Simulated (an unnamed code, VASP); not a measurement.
# Cross-check of Te2W between VASP and the unnamed code

One calculation is typed for both programs; each brings its own data sets. How far apart do they land? The cell is taken from a series of runs on this material, whose earlier steps may have relaxed, scaled, displaced or heated it; both programs get it as it stands.

Program: the unnamed code. Level of theory: plane waves, with VASP 6.6.1 beside it; LDA. Results are calculated unless marked as measured.

## 1. The structure

The cell holds 3 atoms: 1 W and 2 Te. Its edges and angles: a = 3.414 Å, b = 3.517 Å, c = 30.424 Å, α = 90.0°, β = 90.0°, γ = 119.0°. Vacuum lies along c.

Coordinates:

```xyz
3
Lattice="3.4144 0.0000 0.0000 -1.7072 3.0752 0.0000 0.0000 0.0000 30.4240" Properties=species:S:1:pos:R:3
W     0.0000    0.0000   10.0000
Te    0.0000    2.0238   11.8224
Te    1.7072    1.0514    8.1776
```

## 2. VASP: zone-centre phonons, LDA

Second derivatives magnify differences that forces hide, and they need a tight electronic threshold.

Lines of VASP's logs that name or quote its potential files are left out.

INCAR

```
SYSTEM = Te2W
PREC = Accurate
ENCUT = 600
EDIFF = 1E-08
NELM = 120
ISMEAR = 1
SIGMA = 0.2
LREAL = .FALSE.
ALGO = Normal
GGA = PW92
NBANDS = 15
LASPH = .TRUE.
LORBIT = 11
LWAVE = .FALSE.
LCHARG = .FALSE.
ISIF = 2
IBRION = 8
GGA_COMPAT = .FALSE.
NELMDL = -8
KPAR = 2
```

POSCAR

```
Te2W
1.0
    3.4143858563      0.0000000000      0.0000000000
   -1.7071929281      3.0752226855      0.0000000000
    0.0000000000      0.0000000000     30.4240000000
W Te
1 2
Direct
    0.0000000000      0.0000000000      0.3286878780
    0.3290487122      0.6580974243      0.3885872793
    0.6709512878      0.3419025757      0.2687884767
```

KPOINTS

```
Automatic mesh
0
Gamma
15 15 1
0 0 0
```

PAW data sets: W and Te (LDA family, release 64).

Started as:

```bash
$ mpirun -np 2 vasp_std
```

Numbers of over 12 decimals in the logs are rounded to 6 here.

What it wrote:

```text
[banner, memory and clock lines left out]
running    2 mpi-ranks, on    1 nodes
 distrk:  each k-point on    1 cores,    2 groups
 distr:  one band on    1 cores,    1 groups

 POSCAR found type information on POSCAR W Te
 POSCAR found :  2 types and       3 ions
|                                                                             |
|               ----> ADVICE to this user running VASP <----                  |
|                                                                             |
|     You enforced a specific xc type in the INCAR file but a different       |
|     [... a line on the potential file left out ...]
|     I HOPE YOU KNOW WHAT YOU ARE DOING!                                     |
|                                                                             |

 LDA part: xc-table for (Slater(with rela. corr.)+PW92), standard interpolation
 POSCAR, INCAR and KPOINTS ok, starting setup
 FFT: planning ... GRIDC
 FFT: planning ... GRID_SOFT
 FFT: planning ... GRID
 WAVECAR not read
 entering main loop
       N       E                     dE             d eps       ncg     rms          rms(c)
DAV:   1     0.124761645120E+03    0.12476E+03   -0.56800E+03  1920   0.921E+02
DAV:   2    -0.686369007638E+01   -0.13163E+03   -0.12382E+03  3328   0.143E+02
DAV:   3    -0.216093785018E+02   -0.14746E+02   -0.14523E+02  2662   0.581E+01
DAV:   4    -0.220497641356E+02   -0.44039E+00   -0.43771E+00  2521   0.133E+01
DAV:   5    -0.220646038544E+02   -0.14840E-01   -0.14837E-01  3129   0.236E+00
DAV:   6    -0.220647775932E+02   -0.17374E-03   -0.17374E-03  2653   0.218E-01
DAV:   7    -0.220647835481E+02   -0.59550E-05   -0.59549E-05  3134   0.366E-02
DAV:   8    -0.220647836418E+02   -0.93644E-07   -0.93467E-07  2687   0.369E-03    0.195E+01
DAV:   9    -0.215458167837E+02    0.51897E+00   -0.15070E+00  2415   0.696E+00    0.890E+00
DAV:  10    -0.214856538322E+02    0.60163E-01   -0.14630E+00  2431   0.716E+00    0.380E+00
DAV:  11    -0.213348487445E+02    0.15081E+00   -0.32281E-01  2319   0.391E+00    0.922E-01
DAV:  12    -0.213342947215E+02    0.55402E-03   -0.62150E-02  2522   0.143E+00    0.443E-01
DAV:  13    -0.213328311926E+02    0.14635E-02   -0.56439E-03  2480   0.514E-01    0.152E-01
DAV:  14    -0.213329649914E+02   -0.13380E-03   -0.57428E-04  2494   0.160E-01    0.144E-01
[...]
DAV:  24    -0.213339442506E+02   -0.38473E-05   -0.67709E-08  2199   0.748E-04    0.114E-03
DAV:  25    -0.213339454958E+02   -0.12452E-05   -0.56311E-08  2363   0.116E-03    0.125E-03
DAV:  26    -0.213339465462E+02   -0.10504E-05   -0.14635E-08  1931   0.538E-04    0.465E-04
DAV:  27    -0.213339468782E+02   -0.33201E-06   -0.18160E-09  1951   0.246E-04    0.273E-04
DAV:  28    -0.213339469874E+02   -0.10927E-06   -0.11363E-09  1884   0.262E-04    0.127E-04
DAV:  29    -0.213339470927E+02   -0.10525E-06   -0.15644E-09  1670   0.217E-04    0.121E-04
DAV:  30    -0.213339471171E+02   -0.24434E-07    0.54198E-10  1877   0.987E-05    0.133E-04
DAV:  31    -0.213339471228E+02   -0.57087E-08    0.81090E-10  1597   0.395E-05
   1 F= -.21333947E+02 E0= -.21334507E+02  d E =0.168101E-02
 Linear response reoptimize wavefunctions to high precision
DAV:   1    -0.213339471287E+02   -0.58822E-08    0.82366E-10  1660   0.340E-05
DAV:   2    -0.213339471288E+02   -0.29104E-10    0.86847E-10  1709   0.144E-05
 Linear response DOF=           6
 Linear response progress:
  Degree of freedom:   1/  6
       N       E                     dE             d eps       ncg     rms          rms(c)
RMM:   1    -0.119547802124E+00   -0.11955E+00   -0.98645E-02  3150   0.173E+00
RMM:   2    -0.117422588318E+00    0.21252E-02   -0.25319E-03  2942   0.257E-01    0.105E-01
RMM:   3    -0.117149280142E+00    0.27331E-03   -0.17012E-04  3099   0.703E-02    0.599E-02
RMM:   4    -0.117111775369E+00    0.37505E-04   -0.18493E-04  3028   0.775E-02    0.822E-03
RMM:   5    -0.117137242276E+00   -0.25467E-04   -0.24929E-06  3342   0.104E-02    0.290E-03
RMM:   6    -0.117144284490E+00   -0.70422E-05   -0.17880E-07  3361   0.247E-03    0.906E-04
RMM:   7    -0.117144020899E+00    0.26359E-06   -0.28603E-08  3388   0.879E-04    0.444E-04
RMM:   8    -0.117142449522E+00    0.15714E-05   -0.28821E-09  3453   0.294E-04    0.123E-04
RMM:   9    -0.117142143962E+00    0.30556E-06    0.84386E-10  3528   0.974E-05    0.382E-05
RMM:  10    -0.117142216733E+00   -0.72772E-07    0.17555E-09  3475   0.340E-05    0.861E-06
RMM:  11    -0.117142247268E+00   -0.30534E-07    0.33648E-09  3634   0.126E-05    0.250E-06
RMM:  12    -0.117142251143E+00   -0.38758E-08   -0.49195E-10  3216   0.614E-06    0.156E-06
 first order change of Fermi-energy   0.54510E-03
 force on displaced ion       1 direction 1 :  -9.152   0.000   0.000
 Linear response progress:
  Degree of freedom:   2/  6
       N       E                     dE             d eps       ncg     rms          rms(c)
RMM:   1    -0.118952034544E+00   -0.11895E+00   -0.96589E-02  3183   0.172E+00
RMM:   2    -0.116957399696E+00    0.19946E-02   -0.25625E-03  2945   0.259E-01    0.105E-01
RMM:   3    -0.116750252631E+00    0.20715E-03   -0.14818E-04  3091   0.662E-02    0.590E-02
RMM:   4    -0.116764605960E+00   -0.14353E-04   -0.15317E-04  3054   0.708E-02    0.797E-03
RMM:   5    -0.116781919961E+00   -0.17314E-04   -0.25911E-06  3354   0.107E-02    0.330E-03
[...]
RMM:  11    -0.116786510268E+00   -0.38086E-08   -0.24480E-09  3450   0.210E-05    0.447E-06
 first order change of Fermi-energy   0.17841E-02
 force on displaced ion       1 direction 2 :  -0.000  -8.230   0.493
 Linear response progress:
  Degree of freedom:   3/  6
       N       E                     dE             d eps       ncg     rms          rms(c)
RMM:   1    -0.162488772505E+00   -0.16249E+00   -0.13371E-01  3521   0.188E+00
RMM:   2    -0.153540346798E+00    0.89484E-02   -0.48410E-03  2969   0.391E-01    0.176E-01
RMM:   3    -0.153109848967E+00    0.43050E-03   -0.47112E-04  3240   0.113E-01    0.977E-02
RMM:   4    -0.153149681596E+00   -0.39833E-04   -0.21603E-04  3146   0.801E-02    0.315E-02
RMM:   5    -0.153235344564E+00   -0.85663E-04   -0.29672E-05  3207   0.281E-02    0.123E-02
RMM:   6    -0.153291024230E+00   -0.55680E-04   -0.20139E-06  3344   0.902E-03    0.349E-03
RMM:   7    -0.153287961261E+00    0.30630E-05   -0.21418E-07  3319   0.281E-03    0.948E-04
RMM:   8    -0.153286930599E+00    0.10307E-05   -0.21498E-08  3420   0.783E-04    0.517E-04
RMM:   9    -0.153286111537E+00    0.81906E-06   -0.15189E-08  3367   0.450E-04    0.121E-04
RMM:  10    -0.153285863136E+00    0.24840E-06   -0.88113E-09  3477   0.190E-04    0.421E-05
RMM:  11    -0.153285963772E+00   -0.10064E-06   -0.68830E-09  3528   0.863E-05    0.286E-05
RMM:  12    -0.153286006312E+00   -0.42540E-07   -0.11182E-08  3613   0.130E-04    0.138E-05
RMM:  13    -0.153285985375E+00    0.20937E-07    0.34668E-08  3638   0.556E-05    0.914E-06
RMM:  14    -0.153285989918E+00   -0.45433E-08    0.20735E-08  3794   0.915E-05    0.597E-06
 first order change of Fermi-energy   0.77714E-03
 force on displaced ion       1 direction 3 :   0.000   0.493 -18.613
 Linear response progress:
  Degree of freedom:   4/  6
       N       E                     dE             d eps       ncg     rms          rms(c)
RMM:   1    -0.378919787113E-01   -0.37892E-01    0.16804E-02  8021   0.103E+00
RMM:   2    -0.374125075198E-01    0.47947E-03   -0.14305E-03  5612   0.251E-01    0.693E-02
RMM:   3    -0.374164118821E-01   -0.39044E-05   -0.82204E-05  5632   0.556E-02    0.401E-02
RMM:   4    -0.374194680155E-01   -0.30561E-05   -0.14196E-05  5780   0.214E-02    0.137E-02
RMM:   5    -0.374198542479E-01   -0.38623E-06   -0.14747E-06  6022   0.691E-03    0.240E-03
RMM:   6    -0.374107823968E-01    0.90719E-05   -0.39410E-07  5864   0.319E-03    0.568E-04
RMM:   7    -0.374104297904E-01    0.35261E-06   -0.23902E-08  6258   0.590E-04    0.493E-04
RMM:   8    -0.374102421866E-01    0.18760E-06   -0.31918E-08  6133   0.211E-04    0.222E-04
RMM:   9    -0.374101487918E-01    0.93395E-07   -0.17500E-09  6099   0.908E-05    0.359E-05
RMM:  10    -0.374101174487E-01    0.31343E-07   -0.26061E-09  6417   0.285E-05    0.130E-05
RMM:  11    -0.374101073555E-01    0.10093E-07   -0.57710E-09  6213   0.110E-05    0.620E-06
RMM:  12    -0.374101012507E-01    0.61049E-08   -0.25810E-09  5818   0.727E-06    0.975E-07
 first order change of Fermi-energy  -0.28695E-03
 force on displaced ion       2 direction 1 :  -5.647   0.005   0.002
 Linear response progress:
  Degree of freedom:   5/  6
       N       E                     dE             d eps       ncg     rms          rms(c)
RMM:   1    -0.391702601927E-01   -0.39170E-01    0.19461E-02  4525   0.105E+00
RMM:   2    -0.386357376711E-01    0.53452E-03   -0.14925E-03  3160   0.257E-01    0.727E-02
RMM:   3    -0.386382828008E-01   -0.25451E-05   -0.94075E-05  3166   0.590E-02    0.425E-02
RMM:   4    -0.386450330410E-01   -0.67502E-05   -0.18444E-05  3269   0.242E-02    0.143E-02
RMM:   5    -0.386463191990E-01   -0.12862E-05   -0.43424E-06  3323   0.101E-02    0.537E-03
RMM:   6    -0.386418273453E-01    0.44919E-05   -0.76294E-07  3289   0.495E-03    0.184E-03
RMM:   7    -0.386355038407E-01    0.63235E-05   -0.12953E-07  3409   0.193E-03    0.518E-04
RMM:   8    -0.386350438916E-01    0.45995E-06   -0.10101E-08  3566   0.385E-04    0.412E-04
RMM:   9    -0.386348658245E-01    0.17807E-06   -0.50249E-09  3486   0.134E-04    0.464E-05
RMM:  10    -0.386347898025E-01    0.76022E-07   -0.70036E-09  3590   0.373E-05    0.108E-05
RMM:  11    -0.386347625572E-01    0.27245E-07   -0.89718E-09  3475   0.168E-05    0.547E-06
RMM:  12    -0.386347457123E-01    0.16845E-07   -0.48061E-09  3480   0.131E-05    0.249E-06
RMM:  13    -0.386347477882E-01   -0.20759E-08   -0.46484E-09  3191   0.933E-06    0.137E-06
 first order change of Fermi-energy   0.67768E-01
 force on displaced ion       2 direction 2 :  -0.000  -5.321   0.236
 Linear response progress:
  Degree of freedom:   6/  6
       N       E                     dE             d eps       ncg     rms          rms(c)
RMM:   1    -0.899351986268E-01   -0.89935E-01    0.55351E-02  4577   0.118E+00
RMM:   2    -0.889241046120E-01    0.10111E-02   -0.28570E-03  3121   0.329E-01    0.201E-01
RMM:   3    -0.887536365822E-01    0.17047E-03   -0.75523E-04  3200   0.144E-01    0.176E-01
RMM:   4    -0.886990473023E-01    0.54589E-04   -0.23555E-04  3181   0.686E-02    0.898E-02
RMM:   5    -0.886765154608E-01    0.22532E-04   -0.70131E-05  3218   0.458E-02    0.172E-02
RMM:   6    -0.886724148786E-01    0.41006E-05   -0.33192E-06  3449   0.104E-02    0.830E-03
RMM:   7    -0.886684174217E-01    0.39975E-05   -0.15644E-06  3284   0.621E-03    0.284E-03
RMM:   8    -0.886694873683E-01   -0.10699E-05   -0.84514E-08  3427   0.136E-03    0.166E-03
RMM:   9    -0.886710687652E-01   -0.15814E-05   -0.43030E-08  3375   0.905E-04    0.656E-04
RMM:  10    -0.886726059361E-01   -0.15372E-05   -0.38852E-08  3365   0.388E-04    0.234E-04
RMM:  11    -0.886740379853E-01   -0.14320E-05   -0.13218E-07  3345   0.303E-04    0.805E-05
RMM:  12    -0.886752948988E-01   -0.12569E-05   -0.32261E-07  3476   0.293E-04    0.849E-05
RMM:  13    -0.886760977857E-01   -0.80289E-06   -0.26381E-07  3608   0.247E-04    0.403E-05
RMM:  14    -0.886761557506E-01   -0.57965E-07   -0.11312E-07  3675   0.138E-04    0.364E-05
RMM:  15    -0.886761838322E-01   -0.28082E-07   -0.60593E-08  3662   0.724E-05    0.161E-05
RMM:  16    -0.886762159177E-01   -0.32085E-07    0.13618E-08  3677   0.488E-05    0.114E-05
RMM:  17    -0.886762307661E-01   -0.14848E-07   -0.10694E-08  3640   0.306E-05    0.830E-06
RMM:  18    -0.886762342874E-01   -0.35213E-08   -0.86832E-09  3407   0.176E-05    0.531E-06
 first order change of Fermi-energy  -0.23286E+00
 force on displaced ion       2 direction 3 :   0.000   0.235 -11.283
 Linear response finished
```

Parts of OUTCAR (step 2):

```text
ion  position               nearest neighbor table
   1  0.000  0.000  0.329-   3 2.71   2 2.71   3 2.71   2 2.71   3 2.72   2 2.72
   2  0.329  0.658  0.389-   1 2.71   1 2.71   1 2.72
   3  0.671  0.342  0.269-   1 2.71   1 2.71   1 2.72

  LATTYP: Found a base centered orthorhombic cell.
 ALAT       =     3.4143858563
 B/A-ratio  =     1.8013328399
 C/A-ratio  =     8.9105336305

 Subroutine GETGRP returns: Found  4 space group operations
 (whereof  2 operations were pure point group operations)

The static configuration has the point symmetry C_1h.
 The point group associated with its full space group is C_2h.

 Found     64 irreducible k-points:

   k-points           NKPTS =     64   k-points in BZ     NKDIM =     64   number of bands    NBANDS=     15

   dimension x,y,z NGX =    28 NGY =   28 NGZ =  250
   dimension x,y,z NGXF=    56 NGYF=   56 NGZF=  500

   ENCUT  =  600.0 eV  44.10 Ry    6.64 a.u.   6.82  7.02 60.76*2*pi/ulx,y,z

   NELECT =      18.0000    total number of electrons

 k-points in reciprocal lattice and weights: Automatic mesh
   0.00000000  0.00000000  0.00000000       0.004
   0.06666667  0.00000000  0.00000000       0.018
   0.13333333  0.00000000  0.00000000       0.018
   0.20000000 -0.00000000  0.00000000       0.018
   0.26666667  0.00000000  0.00000000       0.018
   0.33333333  0.00000000  0.00000000       0.018
   0.40000000  0.00000000  0.00000000       0.018
   0.46666667  0.00000000  0.00000000       0.018
   0.00000000  0.06666667  0.00000000       0.009
[...]
0.00000000  0.46666667  0.00000000       0.009
   0.06666667  0.46666667  0.00000000       0.009

 average (electrostatic) potential at core
       1 -47.9955       2 -97.1346       3 -97.1346

  Total        0.0842423     -2.3666766     -0.0828406     -0.0000000      0.0110390      0.0000000
  in kB        0.4225084    -11.8698168     -0.4154780     -0.0000000      0.0553648      0.0000000
  external PRESSURE =      -3.9542621 kB  Pullay stress =       0.0000000 kB

  energy-cutoff  :      600.00
  volume of cell :      319.45
      direct lattice vectors                 reciprocal lattice vectors
     3.414385856  0.000000000  0.000000000     0.292878439  0.162589852  0.000000000
    -1.707192928  3.075222685  0.000000000     0.000000000  0.325179703  0.000000000
     0.000000000  0.000000000 30.424000000     0.000000000  0.000000000  0.032868788

 POSITION                                       TOTAL-FORCE (eV/Angst)
 -----------------------------------------------------------------------------------
      0.00000      0.00000     10.00000         0.000000     -0.000000      0.000000
      0.00000      2.02380     11.82238         0.000000      0.002948     -0.021268
      1.70719      1.05143      8.17762        -0.000000     -0.002948      0.021268
 -----------------------------------------------------------------------------------
    total drift:                                0.000000      0.000000      0.000001

 Eigenvectors and eigenvalues of the dynamical matrix
 ----------------------------------------------------

   1 f  =    6.529039 THz    41.023164 2PiTHz  217.785308 cm-1    27.001925 meV
             X         Y         Z           dx          dy          dz
      0.000000  0.000000 10.000000     0.000000    0.036275   -0.761480
      0.000000  2.023796 11.822379    -0.000000   -0.021971    0.457093
      1.707193  1.051427  8.177621    -0.000000   -0.021971    0.457093

   2 f  =    5.040502 THz    31.670407 2PiTHz  168.133041 cm-1    20.845831 meV
             X         Y         Z           dx          dy          dz
      0.000000  0.000000 10.000000     0.000000    0.000000    0.000000
      0.000000  2.023796 11.822379    -0.000000   -0.022928    0.706735
      1.707193  1.051427  8.177621     0.000000    0.022928   -0.706735

   3 f  =    4.575202 THz    28.746842 2PiTHz  152.612312 cm-1    18.921507 meV
             X         Y         Z           dx          dy          dz
      0.000000  0.000000 10.000000    -0.762359   -0.000000   -0.000000
      0.000000  2.023796 11.822379     0.457607    0.000000    0.000000
      1.707193  1.051427  8.177621     0.457607    0.000000    0.000000

   4 f  =    4.331971 THz    27.218578 2PiTHz  144.499008 cm-1    17.915586 meV
             X         Y         Z           dx          dy          dz
      0.000000  0.000000 10.000000     0.000000   -0.761565   -0.036523
      0.000000  2.023796 11.822379    -0.000000    0.457022    0.021765
      1.707193  1.051427  8.177621    -0.000000    0.457022    0.021765

   5 f  =    3.586877 THz    22.537011 2PiTHz  119.645328 cm-1    14.834123 meV
             X         Y         Z           dx          dy          dz
      0.000000  0.000000 10.000000     0.000000    0.000000    0.000000
      0.000000  2.023796 11.822379     0.707107    0.000000    0.000000
      1.707193  1.051427  8.177621    -0.707107   -0.000000   -0.000000

   6 f  =    3.533992 THz    22.204726 2PiTHz  117.881284 cm-1    14.615410 meV
             X         Y         Z           dx          dy          dz
      0.000000  0.000000 10.000000     0.000000   -0.000000    0.000000
      0.000000  2.023796 11.822379     0.000000   -0.706735   -0.022928
      1.707193  1.051427  8.177621    -0.000000    0.706735    0.022928

   7 f/i=    0.000296 THz     0.001860 2PiTHz    0.009872 cm-1     0.001224 meV
             X         Y         Z           dx          dy          dz
      0.000000  0.000000 10.000000     0.647154   -0.000000   -0.000000
      0.000000  2.023796 11.822379     0.539069   -0.000000   -0.000000
      1.707193  1.051427  8.177621     0.539069   -0.000000   -0.000000

   8 f/i=    0.000759 THz     0.004768 2PiTHz    0.025313 cm-1     0.003138 meV
             X         Y         Z           dx          dy          dz
      0.000000  0.000000 10.000000    -0.000000   -0.230938   -0.604434
      0.000000  2.023796 11.822379    -0.000000   -0.192584   -0.503562
      1.707193  1.051427  8.177621    -0.000000   -0.192584   -0.503562

   9 f/i=    0.001498 THz     0.009413 2PiTHz    0.049973 cm-1     0.006196 meV
             X         Y         Z           dx          dy          dz
      0.000000  0.000000 10.000000    -0.000000    0.604459   -0.231246
      0.000000  2.023796 11.822379    -0.000000    0.503547   -0.192400
      1.707193  1.051427  8.177621    -0.000000    0.503547   -0.192400

 ELASTIC MODULI CONTR FROM IONIC RELAXATION (kBar)
 Direction    XX          YY          ZZ          XY          YZ          ZX
 --------------------------------------------------------------------------------
 XX        -129.6737    -82.3998   -212.3338     -0.0000     79.2704      0.0000
 YY         -82.3998   -141.6568   -226.6977     -0.0000    -68.9404     -0.0000
 ZZ        -212.3338   -226.6977   -442.0021     -0.0000      7.1813      0.0000
 XY          -0.0000     -0.0000     -0.0000    -28.2129     -0.0000     72.5373
 YZ          79.2704    -68.9404      7.1813     -0.0000   -207.8748     -0.0000
 ZX           0.0000     -0.0000      0.0000     72.5373     -0.0000   -186.4987
 --------------------------------------------------------------------------------
```

This run has no spin polarisation, so a moment on W, if there is one, isn't seen.

[end of part 1 of 2]

[Lines on the potential files, build, host, timing and source positions are cut from VASP's logs without a mark.]

[Logs are printed without paths, hosts, clocks, repeated set-up lines and the standing remarks that a program may print on its own settings, such as how far it seeks lower states.]

[Hosts, paths, dates, database ids (printed as entryN), source tags and the programs' standing remarks are cut or masked in the printed files.]

[VASP runs that did not converge can be left out without a line of their own.]
